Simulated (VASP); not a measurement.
These are PBE GGA, VASP's PBE PAW potentials (set 64) (plane waves; VASP) values and carry that method's errors.

The input files of a VASP run:

File KPOINTS:
```
Automatic mesh
0
Gamma
7 7 7
0 0 0
```

### POSCAR
```
MnO
1
    4.4400000000     2.2200000000     2.2200000000
    2.2200000000     4.4400000000     2.2200000000
    2.2200000000     2.2200000000     4.4400000000
Mn O
2 2
Direct
  0.0000000000   0.0000000000   0.0000000000
  0.5000000000   0.5000000000   0.5000000000
  0.2500000000   0.2500000000   0.2500000000
  0.7500000000   0.7500000000   0.7500000000
```

**INCAR**
```
ALGO=Normal
EDIFF=1E-6
ENCUT=520
GGA=PE
ISIF=2
ISMEAR=0
ISPIN=2
LASPH=.True.
LCHARG=.False.
LMAXMIX=4
LORBIT=10
LREAL=.False.
LWAVE=.False.
MAGMOM=2*5.0 2*0.0
NELM=100
PREC=Accurate
SIGMA=0.05
SYSTEM=MnO
```

POTCAR, in this order: Mn_pv O (PBE.64 set). Program: vasp_std.

The resulting files:

OSZICAR:
```
       N       E                     dE             d eps       ncg     rms          rms(c)
DAV:   1     0.445750914279E+03    0.44575E+03   -0.21772E+04  5048   0.169E+03
DAV:   2     0.424784976758E-01   -0.44571E+03   -0.41808E+03  5096   0.477E+02
DAV:   3    -0.367919690242E+02   -0.36834E+02   -0.36025E+02  5440   0.144E+02
DAV:   4    -0.375114117981E+02   -0.71944E+00   -0.71694E+00  5324   0.213E+01
DAV:   5    -0.375191572525E+02   -0.77455E-02   -0.77449E-02  5292   0.240E+00    0.201E+01
DAV:   6    -0.330256947355E+02    0.44935E+01   -0.24899E+01  5844   0.446E+01    0.153E+01
DAV:   7    -0.328272608313E+02    0.19843E+00   -0.27211E+00  5260   0.197E+01    0.104E+01
DAV:   8    -0.328255813160E+02    0.16795E-02   -0.40222E-01  5196   0.407E+00    0.621E+00
DAV:   9    -0.328061947455E+02    0.19387E-01   -0.53662E-02  5292   0.255E+00    0.183E+00
DAV:  10    -0.328100010292E+02   -0.38063E-02   -0.25360E-02  5076   0.137E+00    0.352E-01
DAV:  11    -0.328098728300E+02    0.12820E-03   -0.67303E-04  5292   0.202E-01    0.107E-01
DAV:  12    -0.328099373088E+02   -0.64479E-04   -0.48794E-05  5212   0.592E-02    0.447E-02
DAV:  13    -0.328099627017E+02   -0.25393E-04   -0.15234E-05  5084   0.310E-02    0.217E-02
DAV:  14    -0.328099647132E+02   -0.20115E-05   -0.12874E-06  3708   0.109E-02    0.606E-03
DAV:  15    -0.328099651909E+02   -0.47768E-06   -0.34922E-07  2652   0.482E-03
   1 F= -.32809965E+02 E0= -.32809187E+02  d E =-.155657E-02  mag=     9.4477
```

### OUTCAR
```
------------------------ aborting loop because EDIFF is reached ----------------------------------------
  FORCE on cell =-STRESS in cart. coord.  units (eV):
  Direction    XX          YY          ZZ          XY          YZ          ZX
  --------------------------------------------------------------------------------------
  Total       -0.0812931     -0.0812931     -0.0812931     -0.0242479     -0.0242479     -0.0242479
  in kB       -2.9760861     -2.9760861     -2.9760861     -0.8876989     -0.8876989     -0.8876989
  external PRESSURE =      -2.9760861 kB  Pullay stress =       0.0000000 kB
  volume of cell :       43.76
      direct lattice vectors                 reciprocal lattice vectors
     4.440000000  2.220000000  2.220000000     0.337837838 -0.112612613 -0.112612613
     2.220000000  4.440000000  2.220000000    -0.112612613  0.337837838 -0.112612613
     2.220000000  2.220000000  4.440000000    -0.112612613 -0.112612613  0.337837838
 POSITION                                       TOTAL-FORCE (eV/Angst)
 -----------------------------------------------------------------------------------
      0.00000      0.00000      0.00000         0.000000      0.000000      0.000000
      4.44000      4.44000      4.44000         0.000000     -0.000000      0.000000
      2.22000      2.22000      2.22000         0.000000     -0.000000      0.000000
      6.66000      6.66000      6.66000        -0.000000     -0.000000     -0.000000
 -----------------------------------------------------------------------------------
    total drift:                                0.000000     -0.000000     -0.000000
  FREE ENERGIE OF THE ION-ELECTRON SYSTEM (eV)
  ---------------------------------------------------
  free  energy   TOTEN  =       -32.8099651909 eV

  energy  without entropy=      -32.8084086181  energy(sigma->0) =      -32.80918690

 total charge

# of ion       s       p       d       tot
------------------------------------------
    1        0.204   6.177   4.978  11.359
    2        0.204   6.177   4.978  11.359
    3        1.562   3.413   0.000   4.975
    4        1.562   3.413   0.000   4.975
--------------------------------------------------
tot          3.531  19.180   9.956  32.667

 magnetization (x)

# of ion       s       p       d       tot
------------------------------------------
    1        0.035   0.026   4.238   4.299
    2        0.035   0.026   4.238   4.299
    3        0.031   0.163   0.000   0.194
    4        0.031   0.163   0.000   0.194
--------------------------------------------------
tot          0.130   0.377   8.477   8.984
```
(Selected blocks of OUTCAR.)

The moments were started parallel, and other spin orders were not tried in this run.

The compound is rock-salt MnO in the doubled cell that can hold the AFM-II order. This run is ferromagnetic, with both Mn moments parallel, and so isn't in MnO's antiferromagnetic ground state. The cell was not relaxed at this level. The k-mesh is coarse (spacing up to 0.34 per Å, 2π included), so the numbers may not be converged in it. It also lacks the crystal's cubic symmetry, which is why the stress has off-diagonal parts: in the ferromagnetic order these should vanish by symmetry, and they don't show a real rhombohedral distortion. The run is one of a series of settings (MAGMOM = 5.0 5.0 0.0 0.0 against the base run), some of them coarse on purpose.
